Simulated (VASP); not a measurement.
Calculation: PBE GGA, VASP's PBE PAW potentials (set 64) (plane waves; VASP).

VASP input:

POSCAR:
```
Fe
1
   -1.4710440000     1.4414660000     1.4702820000
    1.4710440000    -1.4414660000     1.4702820000
    1.4710440000     1.4414660000    -1.4702820000
Fe
1
Direct
  0.0000000000   0.0000000000   0.0000000000
```

**INCAR**
```
ENCUT=400   # plane-wave cut-off (eV)
PREC=Accurate
NELM=100   # most electronic steps
LREAL=.FALSE.
LMAXMIX=4
ISMEAR=1
EDIFF=1E-6   # SCF stop (eV)
SYSTEM=Fe
ISIF=2
GGA=PE   # PBE
LWAVE=.FALSE.
LORBIT=10
LASPH=.TRUE.
SIGMA=0.1   # width (eV)
ISPIN=2
MAGMOM=2.5
ALGO=Normal   # blocked Davidson
LCHARG=.FALSE.
```

File KPOINTS:
```
Automatic mesh
0
Gamma
16 16 16
0 0 0
```

POTCAR, in this order: Fe (PBE.64 set). Program: vasp_std.

Output of the run:

File OSZICAR:
```
       N       E                     dE             d eps       ncg     rms          rms(c)
DAV:   1     0.122651801812E+02    0.12265E+02   -0.35102E+03 23508   0.866E+02
DAV:   2    -0.895509753583E+01   -0.21220E+02   -0.19760E+02 22516   0.115E+02
DAV:   3    -0.920198367811E+01   -0.24689E+00   -0.24613E+00 25191   0.171E+01
DAV:   4    -0.920316961034E+01   -0.11859E-02   -0.11858E-02 24680   0.111E+00
DAV:   5    -0.920318161594E+01   -0.12006E-04   -0.12005E-04 24466   0.993E-02    0.104E+01
DAV:   6    -0.831922945452E+01    0.88395E+00   -0.15527E+01 23683   0.607E+01    0.690E+00
DAV:   7    -0.819607370941E+01    0.12316E+00   -0.14015E+00 23632   0.174E+01    0.346E+00
DAV:   8    -0.819274210418E+01    0.33316E-02   -0.14201E-02 26865   0.975E-01    0.142E+00
DAV:   9    -0.818715920878E+01    0.55829E-02   -0.13066E-02 27702   0.902E-01    0.467E-01
DAV:  10    -0.818706117465E+01    0.98034E-04   -0.87887E-04 23486   0.495E-01    0.126E-01
DAV:  11    -0.818705494226E+01    0.62324E-05   -0.14250E-04 23886   0.194E-01    0.560E-02
DAV:  12    -0.818706841823E+01   -0.13476E-04   -0.45694E-05 23570   0.102E-01    0.134E-02
DAV:  13    -0.818706905767E+01   -0.63944E-06   -0.26661E-06 19234   0.201E-02
   1 F= -.81870691E+01 E0= -.81869231E+01  d E =-.438013E-03  mag=     2.4129
```

**OUTCAR**
```
------------------------ aborting loop because EDIFF is reached ----------------------------------------
  FORCE on cell =-STRESS in cart. coord.  units (eV):
  Direction    XX          YY          ZZ          XY          YZ          ZX
  --------------------------------------------------------------------------------------
  Total       -1.0566134     -0.9833862     -1.0550249      0.0000000      0.0000000      0.0000000
  in kB     -135.7488054   -126.3409097   -135.5447222      0.0000000      0.0000000      0.0000000
  external PRESSURE =    -132.5448124 kB  Pullay stress =       0.0000000 kB
  volume of cell :       12.47
      direct lattice vectors                 reciprocal lattice vectors
    -1.471044000  1.441466000  1.470282000     0.000000000  0.346869090  0.340070816
     1.471044000 -1.441466000  1.470282000     0.339894660  0.000000000  0.340070816
     1.471044000  1.441466000 -1.470282000     0.339894660  0.346869090  0.000000000
 POSITION                                       TOTAL-FORCE (eV/Angst)
 -----------------------------------------------------------------------------------
      0.00000      0.00000      0.00000         0.000000      0.000000      0.000000
 -----------------------------------------------------------------------------------
    total drift:                                0.000000     -0.000000      0.000000
  FREE ENERGIE OF THE ION-ELECTRON SYSTEM (eV)
  ---------------------------------------------------
  free  energy   TOTEN  =        -8.1870690577 eV

  energy  without entropy=       -8.1866310443  energy(sigma->0) =       -8.18692305

 total charge

# of ion       s       p       d       tot
------------------------------------------
    1        0.450   0.462   6.179   7.091

 magnetization (x)

# of ion       s       p       d       tot
------------------------------------------
    1       -0.015  -0.055   2.499   2.429
```
(Selected blocks of OUTCAR.)

The compound is Fe in the bcc structure. The cell was not relaxed at this level; the lattice is strained to body-centred orthorhombic (Immm).
